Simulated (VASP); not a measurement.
A cell of CaO (rock salt) near equilibrium:

```
CELL_PARAMETERS angstrom
      0.00000     2.41955     2.41955
      2.41955     0.00000     2.41955
      2.41955     2.41955     0.00000
ATOMIC_POSITIONS crystal
  Ca 0.00000 0.00000 0.00000
  O  0.50000 0.50000 0.50000
```

Calculation: PBE GGA, VASP's PBE PAW potentials (set 64) (plane waves; VASP).

```json
[
 {"run": "as it is", "ΔE (meV/atom)": "0.0", "σxx": "-0.09", "σyy": "-0.09", "σzz": "-0.09", "largest shear component, with its sign (GPa)": "0.00", "gap (eV)": "3.64"},
 {"run": "after one change", "ΔE (meV/atom)": "5.3", "σxx": "-0.04", "σyy": "-0.19", "σzz": "-0.04", "largest shear component, with its sign (GPa)": "-3.01", "gap (eV)": "3.56"}
]
```
Stress is in GPa, positive when the cell is compressed; gaps are those on the k-mesh, and 0.00 means metallic.

### Question
What was changed between the two runs?
A) uniaxial strain of +0.5 % along x
B) isotropic strain of +2.0 %
C) uniaxial strain of -4.0 % along y
D) shear strain γ_xz = +4.0 %

### Answer
D, shear strain γ_xz = +4.0 %

The compound is CaO in the rock salt structure.
